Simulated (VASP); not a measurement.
# YP (Pm-3m) in VASP: a series of runs

The runs below take YP through single point, with LDA, PBE.

Program: VASP 6.6.1. These are calculated values, not measurements. Logs are shortened: lines on timing, memory, paths and dates and some standing lists are left out, and cuts for length are marked.

### Step 1. The cell of the first run

It takes space group Pm-3m (No. 221, cubic). The conventional cell has a = 3.473 Å, b = 3.473 Å, c = 3.473 Å, α = 90.00°, β = 90.00°, γ = 90.00°. Within 4.0 Å of Y (site symmetry m-3m) lie 8 P at 3.01 Å and 6 Y at 3.47 Å. Within 4.0 Å of P (site symmetry m-3m) lie 8 Y at 3.01 Å and 6 P at 3.47 Å.

### Step 2. Single point, LDA

INCAR reads:

```
PREC = Accurate
ENCUT = 500
EDIFF = 1E-6
ISMEAR = 0
SIGMA = 0.05
LREAL = False
LASPH = True
NELM = 120
ALGO = Normal
ISIF = 2
LWAVE = False
LCHARG = False
NBANDS = 15
GGA_COMPAT = False
```

KPOINTS reads:

```
Automatic mesh
0
Gamma
  10 10 10
```

POSCAR reads:

```
YP
1.0
    3.4732967967      0.0000000000      0.0000000000
    0.0000000000      3.4732967967      0.0000000000
    0.0000000000      0.0000000000      3.4732967967
Y P
1 1
Direct
    0.0000000000      0.0000000000      0.0000000000
    0.5000000000      0.5000000000      0.5000000000
```

Potentials or basis: VASP PAW LDA potentials, release 64 (Y_sv, P).

On the command line:

```console
$ cat potpaw_LDA.64/Y_sv/POTCAR potpaw_LDA.64/P/POTCAR > POTCAR
$ mpirun -np 1 vasp_std > vasp.out
```

OUTCAR:

```text
PREC = Accurate
   ENCUT = 500
   EDIFF = 1E-6
   ISMEAR = 0
   LREAL = False
   LASPH = True
   NELM = 120
   ISIF = 2

 ion  position               nearest neighbor table
   1  0.000  0.000  0.000-   2 3.01   2 3.01   2 3.01   2 3.01   2 3.01   2 3.01   2 3.01   2 3.01

   2  0.500  0.500  0.500-   1 3.01   1 3.01   1 3.01   1 3.01   1 3.01   1 3.01   1 3.01   1 3.01

  LATTYP: Found a simple cubic cell.
 ALAT       =     3.4732967967

  Lattice vectors:

 A1 = (   3.4732967967,   0.0000000000,   0.0000000000)
 A2 = (   0.0000000000,   3.4732967967,   0.0000000000)
 A3 = (   0.0000000000,   0.0000000000,   3.4732967967)

Analysis of symmetry for initial positions (statically):
=====================================================================
 Subroutine PRICEL returns:
 Original cell was already a primitive cell.

 Routine SETGRP: Setting up the symmetry group for a
 simple cubic supercell.

 Subroutine GETGRP returns: Found 48 space group operations
 (whereof 48 operations were pure point group operations)
 out of a pool of 48 trial point group operations.

The static configuration has the point symmetry O_h .

Analysis of symmetry for dynamics (positions and initial velocities):
=====================================================================
 Subroutine PRICEL returns:
 Original cell was already a primitive cell.

 Routine SETGRP: Setting up the symmetry group for a
 simple cubic supercell.

 Subroutine GETGRP returns: Found 48 space group operations
 (whereof 48 operations were pure point group operations)
 out of a pool of 48 trial point group operations.

The dynamic configuration has the point symmetry O_h .

 Subroutine INISYM returns: Found 48 space group operations
 (whereof 48 operations are pure point group operations),
 and found     1 'primitive' translations

----------------------------------------------------------------------------------------

                                     Primitive cell

  volume of cell :      41.9011

  direct lattice vectors                    reciprocal lattice vectors
     3.473296797  0.000000000  0.000000000     0.287910898  0.000000000  0.000000000
     0.000000000  3.473296797  0.000000000     0.000000000  0.287910898  0.000000000
     0.000000000  0.000000000  3.473296797     0.000000000  0.000000000  0.287910898

  length of vectors
     3.473296797  3.473296797  3.473296797     0.287910898  0.287910898  0.287910898

  position of ions in fractional coordinates (direct lattice)
     0.000000000  0.000000000  0.000000000
     0.500000000  0.500000000  0.500000000

  ion indices of the primitive-cell ions
   primitive index   ion index
                 1           1
                 2           2

----------------------------------------------------------------------------------------

 KPOINTS: Automatic mesh

Automatic generation of k-mesh.
 Grid dimensions read from file:
 generate k-points for:   10   10   10

 Generating k-lattice:

  Cartesian coordinates                     Fractional coordinates (reciprocal lattice)
     0.028791090  0.000000000  0.000000000     0.100000000  0.000000000  0.000000000
     0.000000000  0.028791090  0.000000000     0.000000000  0.100000000  0.000000000
     0.000000000  0.000000000  0.028791090     0.000000000  0.000000000  0.100000000

  Length of vectors
     0.028791090  0.028791090  0.028791090

  Shift w.r.t. Gamma in fractional coordinates (k-lattice)
     0.000000000  0.000000000  0.000000000

 Subroutine IBZKPT returns following result:
 ===========================================

 Found     56 irreducible k-points:

 Following reciprocal coordinates:
            Coordinates               Weight
  0.000000  0.000000  0.000000      1.000000
  0.100000  0.000000  0.000000      6.000000
  0.200000  0.000000  0.000000      6.000000
  0.300000  0.000000  0.000000      6.000000
  0.400000  0.000000  0.000000      6.000000
  0.500000  0.000000  0.000000      3.000000
[... 16 lines left out ...]
  0.200000  0.100000  0.100000     24.000000
  0.300000  0.100000  0.100000     24.000000
 [... further k-points ...]
   k-points           NKPTS =     56   k-points in BZ     NKDIM =     56   number of bands    NBANDS=     15
   number of dos      NEDOS =    301   number of ions     NIONS =      2
   total plane-waves  NPLWV =  21952
   dimension x,y,z NGX =    28 NGY =   28 NGZ =   28
   dimension x,y,z NGXF=    56 NGYF=   56 NGZF=   56
   ions per type =               1   1
   NGX,Y,Z   is equivalent  to a cutoff of  13.40, 13.40, 13.40 a.u.
   NGXF,Y,Z  is equivalent  to a cutoff of  26.80, 26.80, 26.80 a.u.
 SYSTEM =  unknown system
   PREC   = accura    normal or accurate (medium, high low for compatibility)
   ISTART =      0    job   : 0-new  1-cont  2-samecut
   ICHARG =      2    charge: 1-file 2-atom 10-const
   ISPIN  =      1    spin polarized calculation?
   LNONCOLLINEAR =      F non collinear calculations
   LSORBIT =      F    spin-orbit coupling
   LASPH  =      T    aspherical Exc in radial PAW
   ENCUT  =  500.0 eV  36.75 Ry    6.06 a.u.   6.33  6.33  6.33*2*pi/ulx,y,z
   NELM   =    120;   NELMIN=  2; NELMDL= -5     # of ELM steps
   EDIFF  = 0.1E-05   stopping-criterion for ELM
   LREAL  =      F    real-space projection
   EDIFFG = 0.1E-04   stopping-criterion for IOM
   NSW    =      0    number of steps for IOM
   IBRION =     -1    ionic relax: 0-MD 1-quasi-New 2-CG
   NFREE  =      0    steps in history (QN), initial steepest desc. (CG)
   ISIF   =      2    stress and relaxation
   ISYM   =      2    0-nonsym 1-usesym 2-fastsym
   POTIM  = 0.5000    time-step for ionic-motion
   TEBEG  =    0.0;   TEEND  =   0.0 temperature during run
   PSTRESS=    0.0 pullay stress
   NELECT =      16.0000    total number of electrons
   NUPDOWN=      -1.0000    fix difference up-down
   EMIN   =  10.00;   EMAX   =-10.00  energy-range for DOS
   EFERMI =   0.00;   METHOD = LEGACY
   ISMEAR =     0;   SIGMA  =   0.05  broadening in eV -4-tet -1-fermi 0-gaus
   EFERMI_NEDOS =   21; number of points for ismear=-14 and -15
   IALGO  =     38    algorithm
   IMIX   =      4    mixing-type and parameters
     AMIX     =   0.40;   BMIX     =  1.00
     AMIX_MAG =   1.60;   BMIX_MAG =  1.00
  volume/ion in A,a.u.               =      20.95       141.38
  Fermi-wavevector in a.u.,A,eV,Ry     =   1.187699  2.244425 19.192760  1.410628
  Thomas-Fermi vector in A             =   2.323844
   LORBIT       =      0    0 simple, 1 ext, 2 COOP (PROOUT), +10 PAW based schemes
   GGA     = CA    functional components
   LHFCALC =     F    Hartree Fock is set to
   AEXX    =    0.0000 exact exchange contribution
   IVDW    =     0    specifies the selected vdW correction
   LEPSILON=     F    determine dielectric tensor
   LRPA    =     F    only Hartree local field effects (RPA)
 non-spin polarized calculation
 Gauss-broadening in eV      SIGMA  =   0.05
  energy-cutoff  :      500.00
  volume of cell :       41.90
 maximum number of plane-waves:      1082
 NGX is ok and might be reduce to    28
   NGX = 13   NGY = 13   NGZ = 13

 number of electron      16.0000000 magnetization

 Free energy of the ion-electron system (eV)
  ---------------------------------------------------
  ext. energy  EPLUGINS =         0.00000000
  ---------------------------------------------------
  free energy    TOTEN  =       -15.27412498 eV

  energy without entropy =      -15.27199972  energy(sigma->0) =      -15.27306235

 E-fermi :   5.5638     XC(G=0): -10.7775

 val. band max:        5.5609537749   @ k =   0.5000   0.3000   0.0000
 cond. band min:       5.5856505934   @ k =   0.5000   0.4000   0.1000
 fundamental gap:      0.0246968184
 Fermi energy:         5.5638226363

 k-point     1 :       0.0000    0.0000    0.0000
  band No.  band energies     occupation
      1     -36.9291      2.00000
      2     -16.8693      2.00000
      3     -16.8693      2.00000
      4     -16.8693      2.00000
      5      -5.5579      2.00000
      6       4.7037      2.00000
      7       4.7037      2.00000
      8       5.8158      0.00000
      9       5.8158      0.00000
     10       5.8158      0.00000
     11       9.5826      0.00000
     12       9.5826      0.00000
     13       9.5826      0.00000
     14       9.5979      0.00000
     15      15.3603      0.00000

 k-point     2 :       0.1000    0.0000    0.0000
  band No.  band energies     occupation
      1     -36.9257      2.00000
      2     -16.9174      2.00000
      3     -16.8650      2.00000
      4     -16.8650      2.00000
      5      -5.4379      2.00000
      6       4.1181      2.00000
      7       4.7839      2.00000
      8       5.6797      0.00104
      9       5.6797      0.00104
     10       6.0862      0.00000
     11       9.6290      0.00000
     12       9.7434      0.00000
     13       9.7434      0.00000
     14      10.1426      0.00000
     15      14.6901      0.00000

 k-point     3 :       0.2000    0.0000    0.0000
  band No.  band energies     occupation
      1     -36.9169      2.00000
      2     -17.0407      2.00000
      3     -16.8536      2.00000
      4     -16.8536      2.00000
      5      -5.1006      2.00000
      6       2.9095      2.00000
      7       5.0114      2.00000
      8       5.3567      2.00000
      9       5.3567      2.00000
     10       6.8686      0.00000
     11       9.7557      0.00000
     12      10.1768      0.00000
     13      10.1768      0.00000
     14      11.1558      0.00000
     15      13.4026      0.00000
[... 343 lines left out ...]
 k-point    23 :       0.2000    0.1000    0.1000
  band No.  band energies     occupation
      1     -36.9103      2.00000
      2     -17.0296      2.00000
      3     -16.8987      2.00000
      4     -16.8907      2.00000
      5      -4.9115      2.00000
      6       3.0397      2.00000
      7       4.2195      2.00000
      8       4.6045      2.00000
      9       6.1646      0.00000
     10       7.3041      0.00000
     11       9.0823      0.00000
     12      10.1082      0.00000
     13      10.1872      0.00000
     14      12.4961      0.00000
     15      13.9465      0.00000

 k-point    24 :       0.3000    0.1000    0.1000
  band No.  band energies     occupation
      1     -36.8995      2.00000
      2     -17.1740      2.00000
      3     -16.8831      2.00000
      4     -16.8758      2.00000
      5      -4.4825      2.00000
      6       1.8481      2.00000
      7       4.2114      2.00000
      8       4.7707      2.00000
      9       5.9891      0.00000
     10       8.3369      0.00000
     11       8.9262      0.00000
     12      10.4960      0.00000
     13      10.8228      0.00000
     14      12.7832      0.00000
     15      12.9120      0.00000

 [... further k-points ...]
[... 5 lines left out ...]
  --------------------------------------------------------------------------------------
  -------------------------------------------------------------------------------------
  Total       -1.4342177     -1.4342177     -1.4342177      0.0000000      0.0000000     -0.0000000
  in kB      -54.8403195    -54.8403195    -54.8403195      0.0000000      0.0000000     -0.0000000
  external PRESSURE =     -54.8403195 kB  Pullay stress =       0.0000000 kB

 VOLUME and BASIS-vectors are now :
 -----------------------------------------------------------------------------
  energy-cutoff  :      500.00
  volume of cell :       41.90
      direct lattice vectors                 reciprocal lattice vectors
     3.473296797  0.000000000  0.000000000     0.287910898  0.000000000  0.000000000
     0.000000000  3.473296797  0.000000000     0.000000000  0.287910898  0.000000000
     0.000000000  0.000000000  3.473296797     0.000000000  0.000000000  0.287910898

 POSITION                                       TOTAL-FORCE (eV/Angst)
 -----------------------------------------------------------------------------------
      0.00000      0.00000      0.00000         0.000000      0.000000      0.000000
      1.73665      1.73665      1.73665         0.000000      0.000000      0.000000
 -----------------------------------------------------------------------------------
    total drift:                               -0.000000      0.000000      0.000000

  FREE ENERGIE OF THE ION-ELECTRON SYSTEM (eV)
  ---------------------------------------------------
  free  energy   TOTEN  =       -15.2741249804 eV

  energy  without entropy=      -15.2719997246  energy(sigma->0) =      -15.27306235
```

It took 13 s on 1 thread of Intel Xeon 6975P-C (Granite Rapids), shared host; peak memory 0.17 GiB.

Results:

* Free energy: -15.2741 eV
* Pressure: -5.5 GPa
* Band gap on the k mesh: zero (bands 8 and 9 overlap by 0.48 eV)

Caveat: the cell stands under tension; semilocal functionals underestimate gaps, and a narrow one can read as zero.

(Part 1 of 2 ends here.)

The gap in the log of VASP goes by the Fermi energy; the results here count the filled bands.